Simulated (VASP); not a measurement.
VASP runs on PbI$_{2}$ share one base input (PBEsol GGA, plane waves, VASP's PBE PAW potentials (set 64)) and change the settings named in each case.

**POSCAR**
```
PbI2
1
    4.4894100000     0.0000000000     0.0000000000
   -2.2447060000     3.8879430000     0.0000000000
    0.0000000000     0.0000000000    17.7422140000
Pb I
1 2
Direct
  0.0000000000   0.0000000000   0.5000000000
  0.3333330000   0.6666670000   0.6054610000
  0.6666670000   0.3333330000   0.3945390000
```

KPOINTS:
```
Automatic
0
G
  7 7 1
0 0 0
```

### INCAR
```
LREAL  =  F
NELM  =  100   # most electronic steps
ISIF  =  2   # forces and stress, cell fixed
PREC  =  Accurate
LASPH  =  T
ENCUT  =  300
SYSTEM  =  PbI2
LMAXMIX  =  4
LWAVE  =  F
ALGO  =  Normal
EDIFF  =  1E-6
LCHARG  =  F
SIGMA  =  0.2   # width (eV)
GGA  =  PS
ISMEAR  =  1   # Methfessel-Paxton
```

POTCAR, in this order: Pb_d I (PBE.64 set). Program: vasp_std.

```csv
change,E(σ→0) (eV/atom),−TS (eV)
base run,-3.0996,0.0077
"GGA removed, POTCAR Pb_d I (LDA.64 set)",-3.3004,0.0075
"GGA removed, GGA_COMPAT = .FALSE., LNONCOLLINEAR = .TRUE., LSORBIT = .TRUE., MAGMOM = 0.0 0.0 0.0 0.0 0.0 0.0 0.0 0.0 0.0, POTCAR Pb_d I (LDA.64 set), program vasp_ncl",-3.5301,0.0070
"KPOINTS 7×7×1 Γ-centred mesh shifted by (0.5, 0, 0)",-3.0996,0.0089
ISYM = 0,-3.0996,0.0077
"AEXX = 0.25, ENCUT = 210, GGA = PE, HFSCREEN = 0.2, ISYM = 3, LHFCALC = .TRUE., PRECFOCK = Fast, KPOINTS 5×5×1 Γ-centred mesh",-3.4343,0.0074
SIGMA = 0.5,-3.0973,0.0444
```
 The sheet is a semiconductor, so −TS (per cell) is no physical entropy: it comes from Methfessel-Paxton smearing with the Fermi level close to the valence band edge. Energies of different potentials or functionals have different zeros.  The cell holds a wide vacuum, so values per volume refer to the whole cell. Unless said otherwise, spin-orbit coupling is left out, though it shifts the bands of the heavy elements here.

Left out are runs that ran out of time, are held back, or changed the cell or the kind of run, fixed moments of cells without a moment, rows past the twelfth, gaps on odd meshes, pressures of charged cells and columns that move by less than the noise.

The cell is a sheet or thin cut with vacuum, built from a generated structure.
